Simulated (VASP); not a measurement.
VASP runs on Mn3Pt (space group Pm-3m) share one base input (PBE GGA, plane waves, VASP's PBE PAW potentials (set 64)) and change the settings named in each case. All runs hold the Mn moments parallel (ferromagnetic), whereas real Mn3Pt is an antiferromagnet, with non-collinear triangular order at low temperature, so the values aren't those of its ground state.

**KPOINTS**
```
Automatic mesh
0
Gamma
7 7 7
0 0 0
```

### POSCAR
```
Mn3Pt
1
    3.8330000000     0.0000000000     0.0000000000
    0.0000000000     3.8330000000     0.0000000000
    0.0000000000     0.0000000000     3.8330000000
Pt Mn
1 3
Direct
  0.0000000000   0.0000000000   0.0000000000
  0.0000000000   0.5000000000   0.5000000000
  0.5000000000   0.0000000000   0.5000000000
  0.5000000000   0.5000000000   0.0000000000
```

### INCAR
```
SYSTEM = Mn3Pt
PREC = Accurate
ENCUT = 300
EDIFF = 1E-6
NELM = 100
ALGO = Normal
LREAL = .FALSE.
LASPH = .TRUE.
ISMEAR = -1
SIGMA = 0.1
GGA = PE
LMAXMIX = 6
LWAVE = .FALSE.
LCHARG = .FALSE.
ISIF = 2
ISPIN = 2
MAGMOM = 0.0 4.0 4.0 4.0
LORBIT = 11
```

POTCAR, in this order: Pt Mn_pv (PBE.64 set). Program: vasp_std.

| change | E(σ→0) (eV/atom) | pressure (GPa) | −TS (eV) |
|---|---|---|---|
| base run | -8.2031 | -0.99 | -0.2019 |
| GGA = PS | -8.8323 | … | … |
| GGA_COMPAT = .FALSE., ISPIN removed, LNONCOLLINEAR = .TRUE., LSORBIT = .TRUE., MAGMOM = 0.0 0.0 0.0 0.0 0.0 4.0 0.0 0.0 4.0 0.0 0.0 4.0, program vasp_ncl | -8.3111 | -1.44 | -0.2002 |
| KPOINTS 3×3×3 Γ-centred mesh | -8.2439 | -1.66 | -0.1702 |

Question: What belongs in the gaps?

Answer: 
- GGA = PS, pressure (GPa): -9.70
- GGA = PS, −TS (eV): -0.2179

Energies of different potentials or functionals have different zeros.  Unless said otherwise, spin-orbit coupling is left out, though it shifts the bands of the heavy elements here. At 300 eV the pressure can carry a Pulay error.

Left out are runs that ran out of time, are held back, or changed the cell or the kind of run, fixed moments of cells without a moment, rows past the twelfth, gaps on odd meshes, pressures of charged cells and columns that move by less than the noise.

The structure comes from a measured Mn3Pt entry of the Crystallography Open Database, whose conditions weren't checked. The cell was not relaxed at this level.
